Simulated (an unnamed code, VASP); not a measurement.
# Ga2PN (alpha-NaFeO2 type (invented)): VASP beside the unnamed code, part 2 of 2

Wanted: the spread between two codes on one cell, functional and k mesh. The cell is generated by rule, not measured, and may not be a known phase. Of the first pair: The two relaxations start from unlike cells of this crystal (the structure described is the unnamed code's start), so only their ends are compared.

VASP 6.6.1 and the unnamed code.

So far: Set-up; the unnamed code: relaxation of cell and atoms, PBE, pair 1; VASP: relaxation of cell and atoms, PBE, pair 1; Differences.

### Step 5. VASP: relaxation of cell and atoms, PBE, pair 2

Level of this step: PBE; plane waves and PAW (N, P, Ga_d); invented cell (VASP).

The relaxed volume is the usual yardstick between codes: in a stiff, nearly cubic crystal its relative difference is about their pressure difference at one cell divided by the bulk modulus. Its start cell is another than that of the pair before, and may be another structure of the material.

Input file INCAR:

```
SYSTEM = Ga2PN
PREC = Accurate
ENCUT = 600
EDIFF = 1E-07
NELM = 120
ISMEAR = 0
SIGMA = 0.1
LREAL = .FALSE.
ALGO = Normal
GGA = PE
NBANDS = 24
LORBIT = 11
LWAVE = .FALSE.
LCHARG = .FALSE.
ISIF = 3
IBRION = 2
NSW = 80
EDIFFG = -0.005
LASPH = .TRUE.
GGA_COMPAT = .FALSE.
NELMIN = 4
KPAR = 2
```

Input file POSCAR:

```
Ga2PN
1.0
    1.6305240000      0.9413840000      5.8000290000
   -1.6305240000      0.9413840000      5.8000290000
    0.0000000000     -1.8827670000      5.8000290000
N P Ga
1 1 2
Direct
    0.0000000000      0.0000000000      0.0000000000
    0.4999999402      0.4999999402      0.5000002058
    0.2639971390      0.2639971390      0.2639972792
    0.7360027414      0.7360027414      0.7360031323
```

Input file KPOINTS:

```
Automatic mesh
0
Gamma
15 15 15
0 0 0
```

Potentials, in the order of the species: N, P and Ga_d (PBE family, release 64).

Run with:

```console
$ mpirun -np 2 vasp_std
```

Numbers of over 12 decimals in the logs are rounded to 6 here.

Output:

```text
[... set-up lines as in an earlier step ...]
 entering main loop
       N       E                     dE             d eps       ncg     rms          rms(c)
DAV:   1     0.248431740482E+03    0.24843E+03   -0.19258E+04 17176   0.283E+03
DAV:   2     0.835231506025E+01   -0.24008E+03   -0.23253E+03 17904   0.517E+02
DAV:   3    -0.195607606034E+02   -0.27913E+02   -0.27339E+02 20424   0.131E+02
DAV:   4    -0.204810573542E+02   -0.92030E+00   -0.91670E+00 19792   0.253E+01
[...]
DAV:  14    -0.187200940711E+02    0.24819E-06   -0.62304E-07 17584   0.546E-03    0.214E-03
DAV:  15    -0.187200939377E+02    0.13333E-06   -0.16799E-07 15232   0.305E-03    0.463E-04
DAV:  16    -0.187200939005E+02    0.37202E-07   -0.13346E-08  9848   0.968E-04
   1 F= -.18720094E+02 E0= -.18717178E+02  d E =-.187201E+02
[... from here on, the cycles between the ionic steps are left out ...]
   2 F= -.18721182E+02 E0= -.18718340E+02  d E =-.108808E-02
   3 F= -.18721265E+02 E0= -.18718446E+02  d E =-.117066E-02
   4 F= -.18721505E+02 E0= -.18718760E+02  d E =-.240857E-03
   5 F= -.18721509E+02 E0= -.18718754E+02  d E =-.244236E-03
   6 F= -.18721509E+02 E0= -.18718756E+02  d E =-.244514E-03
   7 F= -.18721519E+02 E0= -.18718772E+02  d E =-.101430E-04
 trial-energy change:   -0.000010  1 .order   -0.000012   -0.000029    0.000006
 step:   0.8195(harm=  0.8605)  dis= 0.00009  next Energy=   -18.721520 (dE=-0.108E-04)
 reached required accuracy - stopping structural energy minimisation
```

Parts of OUTCAR (step 5):

```text
  Total       -0.0077110     -0.0077110      0.0004302      0.0000000      0.0000000      0.0000000
  in kB       -0.2308672     -0.2308673      0.0128798      0.0000000      0.0000000      0.0000000
  external PRESSURE =      -0.1496182 kB  Pullay stress =       0.0000000 kB

 POSITION                                       TOTAL-FORCE (eV/Angst)
 -----------------------------------------------------------------------------------
      0.00000      0.00000      0.00000        -0.000000      0.000000      0.000000
      0.00000     -0.00000      8.66410         0.000000     -0.000000      0.000000
      0.00000     -0.00000      4.56672        -0.000000      0.000000      0.001672
      0.00000     -0.00000     12.76149        -0.000000     -0.000000     -0.001672
 -----------------------------------------------------------------------------------
    total drift:                                0.000000      0.000328     -0.000245

  FREE ENERGIE OF THE ION-ELECTRON SYSTEM (eV)
  ---------------------------------------------------
  free  energy   TOTEN  =       -18.7215192156 eV

  energy  without entropy=      -18.7160256095  energy(sigma->0) =      -18.71877241

[... 1 part as in an earlier step ...]

[... 3 further parts left out ...]
[key lines of the parts left out:]
E-fermi :   7.5883
```

### Step 6. The unnamed code: relaxation of cell and atoms, PBE, pair 2

The same cell, functional, mesh and smearing now go to the unnamed code, which takes its cutoff from its data sets.

The cell is taken from a series of runs on this material, whose earlier steps may have relaxed, scaled, displaced or heated it; both programs get it as it stands.

Input file input.yaml:

```yaml
crystal:
  lattice:
    - [1.6305241994, 0.9413835855, 5.8000294837]
    - [-1.6305241994, 0.9413835855, 5.8000294837]
    - [0.0, -1.8827671709, 5.8000294837]
  atoms:
    - { symbol: "N", position: [1.0, 0.0, 0.0] }
    - { symbol: P, position: [0.5, 0.5, 0.5] }
    - { symbol: Ga, position: [0.2639971921, 0.2639971921, 0.2639971921] }
    - { symbol: Ga, position: [0.7360028079, 0.7360028079, 0.7360028079] }
kpoints:
  mp_grid: { grid: [15, 15, 15] }
hamiltonian:
  xc: pbe
scf:
  occupations: { method: gaussian, width: 0.1 }
output:
  forces: true
  stress: true
  eigenvalues: true
relax:
  adjacent_minimum: "off"
  f_tol: 0.005
  max_steps: 80
  cell: { stress_tol: 0.05 }
```

Run with:

```console
$ dft run input.yaml --threads 2 --pin off --max-ram 5120MiB --backend cpu --events-out ev --progress --plain --runs-dir out
```

Output:

```text
[...]
Crystal: 4 atoms, lattice volume = 53.416 Å³
Basis set: ecut = 420 eV, 1075 PW (Γ), FFT grids on a1−a3, a2−a3, a3, exchange–correlation on 48×48×90 points (8 copies of the dense FFT grid, shifted against one another)
Bands: 22, of which v1, the nominal top of the filled ones, is band 18 counted from 1 (17 counted from 0)
Symmetry: 12 space group operations
[...]
--- Relaxed structure (4 steps of the walk, 4 accepted, 1 SCFs on fresh bases) ---
[...]
cell:  # Å, volume = 53.4410 Å³
    - [1.634336, 0.943584, 5.775658]
    - [-1.634336, 0.943584, 5.775658]
    - [0, -1.887168, 5.775658]
  atoms:
    - { symbol: N, position: [1.0, 0.0, -5.551115123125783e-17] }
    - { symbol: P, position: [0.5, 0.5, 0.5] }
    - { symbol: Ga, position: [0.263640, 0.263640, 0.263640] }
    - { symbol: Ga, position: [0.736360, 0.736360, 0.736360] }
[key lines of the parts left out:]
SCF converged after 6 iterations
Free energy (F): -8704.894851 eV
Fermi energy:    11.323173 eV
P = ⅓ Tr σ = 0.0008 GPa (0.008 kbar)
```

The job ended after 52 s (2 threads of Arm Neoverse V2, shared host; peak memory 0.61 GiB).

### Step 7. Comparison

Both answers:

```
                                         quantity  unnamed  VASP  difference
                                      volume (Å³)   53.44  53.51     -0.13 %
edge a after relaxation, in the typed setting (Å)   6.076  6.077     -0.01 %
```

### Step 8. Summary of results

| Property | Result |
| --- | --- |
| difference in volume (relaxation of cell and atoms, PBE, pair 1) | -0.35 % |
| difference in volume (relaxation of cell and atoms, PBE, pair 2) | -0.13 % |

The difference in volume is -0.35 % (relaxation of cell and atoms, PBE, pair 1), within the 1.2 % picked in this series as the mark of a large difference, as far as the stopping tolerances let one tell. Such differences can come from data sets, numerical settings and the points named under the comparisons, not from the functional's error against experiment.

[Lines on the potential files, build, host, timing and source positions are cut from VASP's logs without a mark.]

[Logs are printed without paths, hosts, clocks, repeated set-up lines and the standing remarks that a program may print on its own settings, such as how far it seeks lower states.]

[Hosts, paths, dates, database ids (printed as entryN), source tags and the programs' standing remarks are cut or masked in the printed files.]

[VASP runs that did not converge can be left out without a line of their own.]
